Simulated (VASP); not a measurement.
Calculation: r2SCAN+rVV10, VASP's PBE PAW potentials (set 64) (plane waves; VASP).

VASP ran on this input.

### INCAR
```
LMAXMIX=4   ! l cut-off of mixed one-centre charges
EDIFF=1E-7   ! SCF stop (eV)
CPARAM=0.0093
LASPH=.TRUE.   ! aspherical one-centre terms
ALGO=Normal   ! blocked Davidson
PREC=Accurate
LWAVE=.FALSE.
LMIXTAU=.TRUE.
METAGGA=R2SCAN
LCHARG=.FALSE.
ENCUT=520
SIGMA=0.05
LUSE_VDW=.TRUE.
ISMEAR=0   ! Gaussian
BPARAM=11.95
SYSTEM=SnTe
NELM=100   ! most electronic steps
LREAL=.FALSE.   ! projection in real space or not
ISIF=2   ! forces and stress, cell fixed
```

File POSCAR:
```
SnTe
1
    0.0000000000     3.1031278030     3.1031278030
    3.1031278030     0.0000000000     3.1031278030
    3.1031278030     3.1031278030     0.0000000000
Sn Te
1 1
Direct
  0.0000000000   0.0000000000   0.0000000000
  0.5000000000   0.5000000000   0.5000000000
```

### KPOINTS
```
Automatic mesh
0
Gamma
7 7 7
0 0 0
```

POTCAR, in this order: Sn_d Te (PBE.64 set). Program: vasp_std.

The resulting files:

### OUTCAR
```
 ion  position               nearest neighbor table
   1  0.000  0.000  0.000-   2 3.10   2 3.10   2 3.10   2 3.10   2 3.10   2 3.10
   2  0.500  0.500  0.500-   1 3.10   1 3.10   1 3.10   1 3.10   1 3.10   1 3.10
  LATTYP: Found a face centered cubic cell.
 ALAT       =     6.2062556060
 Subroutine PRICEL returns:
 Original cell was already a primitive cell.
 Subroutine GETGRP returns: Found 48 space group operations
The static configuration has the point symmetry O_h .
The dynamic configuration has the point symmetry O_h .
 Subroutine INISYM returns: Found 48 space group operations
 Subroutine IBZKPT returns following result:
 Found     20 irreducible k-points:

 Following reciprocal coordinates:
            Coordinates               Weight
  0.000000  0.000000  0.000000      1.000000
  0.142857  0.000000  0.000000      8.000000
  0.285714  0.000000  0.000000      8.000000
  0.428571  0.000000  0.000000      8.000000
  0.142857  0.142857  0.000000      6.000000
  0.285714  0.142857  0.000000     24.000000
  0.428571  0.142857  0.000000     24.000000
 -0.428571  0.142857  0.000000     24.000000
 -0.285714  0.142857  0.000000     24.000000
 -0.142857  0.142857  0.000000     12.000000
  0.285714  0.285714  0.000000      6.000000
  0.428571  0.285714  0.000000     24.000000
 -0.428571  0.285714  0.000000     24.000000
 -0.285714  0.285714  0.000000     12.000000
  0.428571  0.428571  0.000000      6.000000
 -0.428571  0.428571  0.000000     12.000000
  0.428571  0.285714  0.142857     24.000000
 -0.428571  0.285714  0.142857     48.000000
 -0.428571  0.428571  0.142857     24.000000
 -0.285714  0.428571  0.142857     24.000000
   k-points           NKPTS =     20   k-points in BZ     NKDIM =     20   number of bands    NBANDS=     14
   number of dos      NEDOS =    301   number of ions     NIONS =      2
   total plane-waves  NPLWV =  46656
   dimension x,y,z NGX =    36 NGY =   36 NGZ =   36
   dimension x,y,z NGXF=    72 NGYF=   72 NGZF=   72
   ions per type =               1   1
   PREC   = accura    normal or accurate (medium, high low for compatibility)
   ISTART =      0    job   : 0-new  1-cont  2-samecut
   ICHARG =      2    charge: 1-file 2-atom 10-const
   ISPIN  =      1    spin polarized calculation?
   LNONCOLLINEAR =      F non collinear calculations
   LSORBIT =      F    spin-orbit coupling
   INIWAV =      1    electr: 0-lowe 1-rand  2-diag
   ENCUT  =  520.0 eV  38.22 Ry    6.18 a.u.   8.16  8.16  8.16*2*pi/ulx,y,z
   NELM   =    100;   NELMIN=  2; NELMDL= -5     # of ELM steps
   EDIFF  = 0.1E-06   stopping-criterion for ELM
   LREAL  =      F    real-space projection
   NLSPLINE    = F    spline interpolate recip. space projectors
   LMAXMIX     =    4 max onsite mixed and CHGCAR
   VOSKOWN=      0    Vosko Wilk Nusair interpolation
   EDIFFG = 0.1E-05   stopping-criterion for IOM
   NSW    =      0    number of steps for IOM
   NBLOCK =      1;   KBLOCK =      1    inner block; outer block
   IBRION =     -1    ionic relax: 0-MD 1-quasi-New 2-CG
   NFREE  =      0    steps in history (QN), initial steepest desc. (CG)
   ISIF   =      2    stress and relaxation
   ISYM   =      2    0-nonsym 1-usesym 2-fastsym
   TEIN   =    0.0    initial temperature
   TEBEG  =    0.0;   TEEND  =   0.0 temperature during run
   SMASS  =  -3.00    Nose mass-parameter (am)
   PSTRESS=    0.0 pullay stress
   NELECT =      20.0000    total number of electrons
   EFERMI =   0.00;   METHOD = LEGACY
   ISMEAR =     0;   SIGMA  =   0.05  broadening in eV -4-tet -1-fermi 0-gaus
   IALGO  =     38    algorithm
   LDIAG  =      T    sub-space diagonalisation (order eigenvalues)
   IMIX   =      4    mixing-type and parameters
     AMIX     =   0.40;   BMIX     =  1.00
     AMIX_MAG =   1.60;   BMIX_MAG =  1.00
...
```

File OSZICAR:
```
       N       E                     dE             d eps       ncg     rms          rms(c)
DAV:   1     0.806128606314E+02    0.80613E+02   -0.10170E+04   566   0.168E+03
DAV:   2    -0.423867798344E+02   -0.12300E+03   -0.12097E+03   584   0.382E+02
DAV:   3    -0.528881513027E+02   -0.10501E+02   -0.99631E+01   728   0.993E+01
DAV:   4    -0.531598079321E+02   -0.27166E+00   -0.27156E+00   634   0.178E+01
DAV:   5    -0.531718949886E+02   -0.12087E-01   -0.12087E-01   826   0.355E+00    0.539E+00
DAV:   6    -0.500472147578E+02    0.31247E+01   -0.87838E-01   698   0.160E+01    0.395E+00
DAV:   7    -0.499877287320E+02    0.59486E-01   -0.72826E-01   560   0.974E+00    0.934E-01
DAV:   8    -0.500626938131E+02   -0.74965E-01   -0.57985E-01   560   0.691E+00    0.538E-01
DAV:   9    -0.501025037643E+02   -0.39810E-01   -0.23617E-02   626   0.139E+00    0.441E-01
DAV:  10    -0.500965522090E+02    0.59516E-02   -0.40507E-03   656   0.399E-01    0.610E-01
DAV:  11    -0.501120722167E+02   -0.15520E-01   -0.68779E-02   560   0.178E+00    0.173E-01
DAV:  12    -0.501139261659E+02   -0.18539E-02   -0.35930E-03   608   0.460E-01    0.119E-01
DAV:  13    -0.501112004931E+02    0.27257E-02   -0.14227E-03   620   0.331E-01    0.232E-01
DAV:  14    -0.501147630863E+02   -0.35626E-02   -0.42724E-03   560   0.645E-01    0.438E-02
DAV:  15    -0.501147906515E+02   -0.27565E-04   -0.14664E-04   662   0.104E-01    0.179E-02
DAV:  16    -0.501147949097E+02   -0.42583E-05   -0.76060E-06   614   0.285E-02    0.709E-03
DAV:  17    -0.501147979370E+02   -0.30272E-05   -0.19882E-06   638   0.168E-02    0.708E-03
DAV:  18    -0.501147987812E+02   -0.84427E-06   -0.55146E-06   572   0.359E-02    0.436E-03
DAV:  19    -0.501147987219E+02    0.59289E-07   -0.42302E-07   596   0.984E-03
   1 F= -.50114799E+02 E0= -.50114799E+02  d E =-.146689E-12
```

**OUTCAR**
```
------------------------ aborting loop because EDIFF is reached ----------------------------------------
  FORCE on cell =-STRESS in cart. coord.  units (eV):
  Direction    XX          YY          ZZ          XY          YZ          ZX
  --------------------------------------------------------------------------------------
  Total        1.2241790      1.2241790      1.2241790      0.0000000      0.0000000      0.0000000
  in kB       32.8190896     32.8190896     32.8190896      0.0000000      0.0000000      0.0000000
  external PRESSURE =      32.8190896 kB  Pullay stress =       0.0000000 kB
  volume of cell :       59.76
      direct lattice vectors                 reciprocal lattice vectors
     0.000000000  3.103127803  3.103127803    -0.161127750  0.161127750  0.161127750
     3.103127803  0.000000000  3.103127803     0.161127750 -0.161127750  0.161127750
     3.103127803  3.103127803  0.000000000     0.161127750  0.161127750 -0.161127750
 POSITION                                       TOTAL-FORCE (eV/Angst)
 -----------------------------------------------------------------------------------
      0.00000      0.00000      0.00000         0.000000      0.000000      0.000000
      3.10313      3.10313      3.10313         0.000000     -0.000000     -0.000000
 -----------------------------------------------------------------------------------
    total drift:                               -0.000000      0.000000      0.000000
  FREE ENERGIE OF THE ION-ELECTRON SYSTEM (eV)
  ---------------------------------------------------
  free  energy   TOTEN  =       -50.1147987219 eV

  energy  without entropy=      -50.1147987219  energy(sigma->0) =      -50.11479872
```
(Selected blocks of OUTCAR.)

### OUTCAR
```
 val. band max:        7.4247856644   @ k =   0.4286   0.0000   0.0000

 cond. band min:       7.9137145522   @ k =   0.4286   0.0000   0.0000


 Fermi energy:         7.6608846328

 k-point     1 :       0.0000    0.0000    0.0000
  band No.  band energies     occupation
      1     -15.1537      2.00000
      2     -15.1537      2.00000
      3     -15.1384      2.00000
      4     -15.1384      2.00000
      5     -15.1384      2.00000
      6      -6.2765      2.00000
      7       3.0820      2.00000
      8       4.9739      2.00000
      9       4.9739      2.00000
     10       4.9739      2.00000
     11      11.1341      0.00000
     12      11.1341      0.00000
     13      11.1341      0.00000
     14      12.4382      0.00000

 k-point     2 :       0.1429    0.0000    0.0000
  band No.  band energies     occupation
      1     -15.1549      2.00000
      2     -15.1549      2.00000
      3     -15.1380      2.00000
      4     -15.1369      2.00000
      5     -15.1369      2.00000
      6      -6.0825      2.00000
      7       1.8426      2.00000
      8       5.0103      2.00000
      9       5.0103      2.00000
     10       5.9012      2.00000
     11      10.1693      0.00000
     12      10.1693      0.00000
     13      10.3070      0.00000
     14      12.4164      0.00000

 k-point     3 :       0.2857    0.0000    0.0000
  band No.  band energies     occupation
      1     -15.1580      2.00000
      2     -15.1580      2.00000
      3     -15.1372      2.00000
      4     -15.1334      2.00000
      5     -15.1334      2.00000
      6      -5.5455      2.00000
      7       0.0575      2.00000
      8       5.1395      2.00000
      9       5.1395      2.00000
     10       6.8333      2.00000
     11       8.8011      0.00000
     12       8.8011      0.00000
     13       9.0768      0.00000
     14      13.2083      0.00000

 k-point     4 :       0.4286    0.0000    0.0000
  band No.  band energies     occupation
...
```

Unless said otherwise, spin-orbit coupling is left out, though it shifts the bands of the heavy elements here.

The compound is SnTe in the rock salt structure, which distorts at low temperature. This cell is one point of a volume scan, at 0.94 of the reference volume. The band edges printed are those on the 7×7×7 mesh, which misses the L point. SnTe's narrowest gap lies at or near L, so the spacing of these edges isn't the crystal's true gap.
